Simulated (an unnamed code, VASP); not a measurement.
# MoS2 in two plane-wave programs, part 2 of 2

Wanted: the spread between two codes on one cell, functional and k mesh. The cell is taken from a series of runs on this material, whose earlier steps may have relaxed, scaled, displaced or heated it; both programs get it as it stands.

VASP 6.6.1 and the unnamed code.

So far: Set-up; VASP: single point, PBEsol.

**3. The unnamed code: single point, PBEsol**

Level of this step: the unnamed code beside VASP: Kohn-Sham DFT, plane waves, PBEsol (unnamed code).

The unnamed code runs on its PAW soft_1 files.

The same cell, functional, mesh and smearing now go to the unnamed code, which takes its cutoff from its data sets.

File input.yaml:

```yaml
crystal:
  lattice:
    - [1.0e-10, -5.391433109, 0.0]
    - [-4.6691180352, -2.6957165546, 0.0]
    - [0.0, 0.0, -29.504]
  atoms:
    - { symbol: Mo, position: [0.3333336391, 0.333332972, 0.6610629067] }
    - { symbol: Mo, position: [0.0481885643, -0.0963775834, 0.6610629257] }
    - { symbol: Mo, position: [0.6184777965, 0.7630446114, 0.6610628877] }
    - { symbol: S, position: [0.3450301196, 0.6549698239, 0.6040228975] }
    - { symbol: S, position: [0.9883035691, 0.3333329397, 0.611880198] }
    - { symbol: S, position: [0.6666658869, 1.0116972364, 0.6040231416] }
    - { symbol: S, position: [0.6783635083, 0.333332966, 0.710245629] }
    - { symbol: S, position: [0.3216364728, 0.0116968293, 0.7181029385] }
    - { symbol: S, position: [1.88e-08, 0.6549697803, 0.7181029205] }
  periodic: [true, true, false]
kpoints:
  mp_grid: { grid: [9, 9, 1] }
hamiltonian:
  xc: pbesol
  pseudopotentials: { kind: paw, paw: { folder: soft_1 }, xc_functional: pbe }
scf:
  occupations: { method: methfessel_paxton, width: 0.2 }
output:
  forces: true
  stress: true
  eigenvalues: true
```

The run is started by

```bash
$ dft run input.yaml --threads 4 --pin off --max-ram 16384MiB --backend cpu --events-out ev --progress --plain --runs-dir out
```

Numbers of over 12 decimals in the logs are rounded to 6 here.

What it wrote:

```text
Warning: crystal.periodic: the lattice vector that does not repeat stood 0.000° off the slab's normal, 29.504 Å along it as the deck builds it. The run solves the slab on a vector along the normal, 30.532 Å long, with every atom where it was (on the deck's vector they left 26.14 Å outside them, and the widest stretch free of ions among them is 1.45 Å). A fractional position that the run reports is one of the run's ce [...]
[...]
Engine: dft, aarch64-unknown-linux-gnu
Pseudopotentials: kind: paw
Pseudopotential: Mo, paw, valence charge 14, recommended cutoff 420 eV (normal), soft_1/Mo.paw
Pseudopotential: S, paw, valence charge 6, recommended cutoff 420 eV (normal), soft_1/S.paw
Functional definition: PBEsol
  exchange = pbesol_x
  correlation = pbesol_c
Crystal: 9 atoms, lattice volume = 768.580 Å³
Basis set: ecut = 420 eV, 14869 PW (Γ), exchange–correlation on 80×80×432 points (8 copies of the dense FFT grid, shifted against one another)
Bands: 48, of which v1, the nominal top of the filled ones, is band 39 counted from 1 (38 counted from 0)
Symmetry: 4 space group operations
Space group: C2/m (ITA 12), of the structure as read, at distance tolerance 9.2e-5 Å
k-points: 25 of 81
Non-local potential: Mo, projectors of the file, l = 0: 3, l = 1: 2, l = 2: 2, l = 3: 1
Non-local potential: S, projectors of the file, l = 0: 2, l = 1: 2, l = 2: 1
PAW form: soft (Blöchl's): semilocal exchange-correlation on the pseudo side does not see the compensation charge
PAW frozen core: Mo, regenerated for the run's functional, and the local potential with it (the file was generated under x = pbe(κ = 0.804, μ = 0.219515), c = pbe(β = 0.066725))
PAW frozen core: S, regenerated for the run's functional, and the local potential with it (the file was generated under x = pbe(κ = 0.804, μ = 0.219515), c = pbe(β = 0.066725))
PAW one-centre angular grid: Mo, 590 points (default); XC on 64 Gauss nodes
PAW one-centre angular grid: S, 110 points (default); XC on 64 Gauss nodes
Initial density: superposition of atomic densities (neutral atoms: chi_scale 0, normalization atom)
Initial wavefunctions: pseudopotential atomic-orbital guess
Functional: x = pbesol(κ = 0.804, μ = 0.123457), c = pbesol(β = 0.046)
SCF iter   1: F=—  HF=-20011.121232 eV  |F-HF|=—  |Δ(HF+E_count)|=         —  Δρ=3.83e-2  dr2=1.60e1  ethr=3.10e-3  ⟨swp⟩=16.9  Hψ=9266  notcnv=0
preconditioner: auto → LDOS  [insulator: Δε(μ)=0.131 eV  Ē_g=8.229 eV  σ=0.200 eV  W_gap=0.52  n_scr=96 (ndim 8)  ℏωp=9.8 eV  f_vac=0.760  D(μ)=1.15/eV (n_scr^D=4)  ε∞_Penn≈2.4  β→1.0]
SCF iter   2: F=—  HF=-20017.671916 eV  |F-HF|=—  |Δ(HF+E_count)|=    6.55e0  S|Δr|=    0.00e0  Δρ=7.58e-2  dr2=9.21e1  ethr=3.10e-3  ⟨swp⟩=6.0  Hψ=4513  notcnv=0  defer=33  recentre
SCF iter   3: F=—  HF=-20007.658285 eV  |F-HF|=—  |Δ(HF+E_count)|=    1.00e1  S|Δr|=    0.00e0  Δρ=1.58e-2  dr2=3.15e0  ethr=3.10e-3  ⟨swp⟩=5.2  Hψ=4571  notcnv=0  defer=48
SCF iter   4: F=—  HF=-20007.091937 eV  |F-HF|=—  |Δ(HF+E_count)|=   5.66e-1  S|Δr|=    0.00e0  Δρ=3.21e-3  dr2=1.06e-1  ethr=3.10e-3  ⟨swp⟩=4.0  Hψ=2593  notcnv=0  defer=41
SCF iter   5: F=—  HF=-20007.074952 eV  |F-HF|=—  |Δ(HF+E_count)|=   1.70e-2  S|Δr|=    0.00e0  Δρ=1.15e-3  dr2=2.29e-2  ethr=1.35e-4  ⟨swp⟩=3.4  Hψ=2934  notcnv=0  defer=39
SCF iter   6: F=—  HF=-20007.072527 eV  |F-HF|=—  |Δ(HF+E_count)|=   2.43e-3  S|Δr|=    0.00e0  Δρ=5.56e-4  dr2=4.06e-3  ethr=2.93e-5  ⟨swp⟩=3.1  Hψ=2111  notcnv=0  defer=39
SCF iter   7: F=—  HF=-20007.072130 eV  |F-HF|=—  |Δ(HF+E_count)|=   3.97e-4  S|Δr|=    0.00e0  Δρ=2.28e-4  dr2=7.41e-4  ethr=5.21e-6  ⟨swp⟩=3.5  Hψ=2372  notcnv=0  defer=39
SCF iter   8: F=—  HF=-20007.072081 eV  |F-HF|=—  |Δ(HF+E_count)|=   4.92e-5  S|Δr|=    0.00e0  Δρ=4.78e-5  dr2=1.49e-5  ethr=9.50e-7  ⟨swp⟩=3.1  Hψ=2557  notcnv=0  defer=39
SCF iter   9: F=—  HF=-20007.072500 eV  |F-HF|=—  |Δ(HF+E_count)|=   4.19e-4  S|Δr|=    0.00e0  Δρ=1.79e-5  dr2=2.19e-6  ethr=1.91e-8  ⟨swp⟩=4.0  Hψ=3086  notcnv=0  defer=39
SCF iter  10: F=—  HF=-20007.072502 eV  |F-HF|=—  |Δ(HF+E_count)|=   2.94e-6  S|Δr|=    0.00e0  Δρ=7.15e-6  dr2=2.09e-7  ethr=2.81e-9  ⟨swp⟩=3.1  Hψ=2501  notcnv=0  defer=39
SCF iter  11: F=-20007.072503 eV  HF=-20007.072503 eV  |F-HF|=9.72e-8  |Δ(HF+E_count)|=   8.57e-7  S|Δr|=    0.00e0  Δρ=1.79e-6  dr2=3.38e-8  ethr=1.28e-10  ⟨swp⟩=22.8  Hψ=8505  notcnv=0
SCF 1 converged in 11 iterations: F = -20007.072503 eV  dr2 = 3.38e-8
  greatest PAW one-centre occupation: 0.999 electrons in one spin orbital (limit 2), on the Mo atom at site 0 (counted from 0), in its partial waves of l = 0
SCF converged after 11 iterations
Stability not checked: this state was not tested for a lower state beside it, because cold or Methfessel-Paxton smearing, or corrected tetrahedra, fill the levels in a way that the test cannot read (fill_not_monotonic; see scf.lower_state_search)
Free energy (F): -20007.072503 eV
Harris-Foulkes:  -20007.072503 eV  (|F-HF|=9.72e-8)
Internal energy: -20007.089578 eV  (E = F + TS)
E sigma→0 (E₀):  -20007.076772 eV
Entropy (-TS):   0.017074 eV (1.897 meV/atom)
Fermi energy:    -5.091819 eV
Step filling:    the computed levels leave a gap of 0.0623 eV = 0.3 smearing widths at the electron count; against every level under it full and every level over it empty, smearing changes F+E_penalty+E_count by +5.218 meV and its σ→0 estimate by +0.949 meV
--- Per-component energies (eV) ---
  E_band       = -1721.260533
  E_kinetic    = 1909.343286
  E_local      = -140525.086466  (includes V_loc(G=0)·N_el)
  E_nonlocal   = 659.736350
  E_hartree    = 68965.931768
  E_xc         = -1055.879683
  E_vxc        = -1155.950898  (∫ρ·V_xc dr)
  E_paw        = -13016.975442  (= ΣΔE_a)
  E_vpaw       = -541.133085  (= ΣTr[D̂ρ^β])
  E_aug_tail   = 0.000142  (compensation charges beyond the density's cutoff)
  E_ewald      = 63054.840872
  E_core_change = 0.999596  (= ΣΔE_core)
  E_smearing   = 0.017074  (= −TS)
  E_closure    = 0.000000  (closes the sum)
  Σ components = -20007.072503   (vs F -20007.072503, Δ=0.00e0)
--- Forces (eV/Å), atoms counted from 1 ---
  atom   1  Mo     0.00000000     0.00000000     0.00000000
  atom   2  Mo    -5.05319436    -0.00000000    -0.00000000
  atom   3  Mo     5.05319436     0.00000000     0.00000000
  atom   4  S      0.16716076    -0.77361967     0.00276079
  atom   5  S     -0.00000000     0.23131399    -0.42196629
  atom   6  S     -0.16716076    -0.77361967     0.00276079
  atom   7  S      0.00000000    -0.23131399     0.42196629
  atom   8  S     -0.16716076     0.77361967    -0.00276079
  atom   9  S      0.16716076     0.77361967    -0.00276079
  max |Σ_I F_I| component: 8.33e-17 eV/Å
--- 2D stress c σ (N/m, compression-positive) ---
        5.441016       0.000000       0.000000
        0.000000       4.224365       0.000000
        0.000000       0.000000       0.000000
  P = ½ c Tr σ = 4.8327 N/m
--- Band table (eV; the first three rows and the last of 25) ---
  k-point 0: bands = [... 35 lower, -6.4593, -5.9145, -5.5007, -5.3187, -4.8753, -4.7836, -4.2776, -4.1129, ... 5 higher]
  k-point 1: bands = [... 35 lower, -6.5093, -5.9847, -5.7682, -5.2850, -4.8426, -4.6359, -4.2262, -4.1706, ... 5 higher]
  k-point 2: bands = [... 35 lower, -6.8300, -6.1685, -6.1005, -5.2788, -4.9815, -4.3506, -4.1062, -4.0437, ... 5 higher]
  k-point 24: bands = [... 35 lower, -7.1147, -6.9034, -6.5011, -5.8910, -4.6593, -4.4505, -3.9023, -3.4815, ... 5 higher]
```

The job ended after 28 s (4 threads of Arm Neoverse V1, shared host; peak memory 1.7 GiB).

**4. Differences**

Known differences besides the potentials themselves: the unnamed code cuts the interaction across the vacuum, VASP repeats the sheet with a dipole correction (LDIPOL); the cutoff is 420 eV in the unnamed code and 400 eV in VASP; the unnamed code makes its cores anew for this functional, VASP keeps those of its PBE data sets. Total energies have different zeros and are not compared.

Forces (eV/Å; atoms numbered as in POSCAR):

| atom | unnamed code x, y, z | VASP x, y, z |
| --- | --- | --- |
| Mo1 | 0.000, 0.000, 0.000 | 0.000, 0.000, 0.000 |
| Mo2 | -5.053, 0.000, 0.000 | -5.064, 0.000, 0.000 |
| Mo3 | 5.053, 0.000, 0.000 | 5.064, 0.000, 0.000 |
| S4 | 0.167, -0.774, 0.003 | 0.161, -0.772, 0.008 |
| S5 | 0.000, 0.231, -0.422 | 0.000, 0.228, -0.417 |
| S6 | -0.167, -0.774, 0.003 | -0.161, -0.772, 0.008 |
| S7 | 0.000, -0.231, 0.422 | 0.000, -0.228, 0.417 |
| S8 | -0.167, 0.774, -0.003 | -0.161, 0.772, -0.008 |
| S9 | 0.167, 0.774, -0.003 | 0.161, 0.772, -0.008 |

The forces differ by 4.6 meV/Å r.m.s., which is 0.3 % of the r.m.s. force of 1.417 eV/Å (both taken over all components). Where the cell holds vacuum, a pressure given here is an average over it and none of the material.

**5. What came out**

| Quantity | Value |
| --- | --- |
| r.m.s. force difference (single point, PBEsol) | 0.33 % of the r.m.s. force |

In words: The r.m.s. force difference is 0.33 % of the r.m.s. force (single point, PBEsol), within the 3 % picked in this series as the mark of a large difference. How closely two codes agree says nothing of how well the functional describes the real material.

[Lines on the potential files, build, host, timing and source positions are cut from VASP's logs without a mark.]

[Logs are printed without paths, hosts, clocks, repeated set-up lines and the standing remarks that a program may print on its own settings, such as how far it seeks lower states.]

[Hosts, paths, dates, database ids (printed as entryN), source tags and the programs' standing remarks are cut or masked in the printed files.]

[VASP runs that did not converge can be left out without a line of their own.]
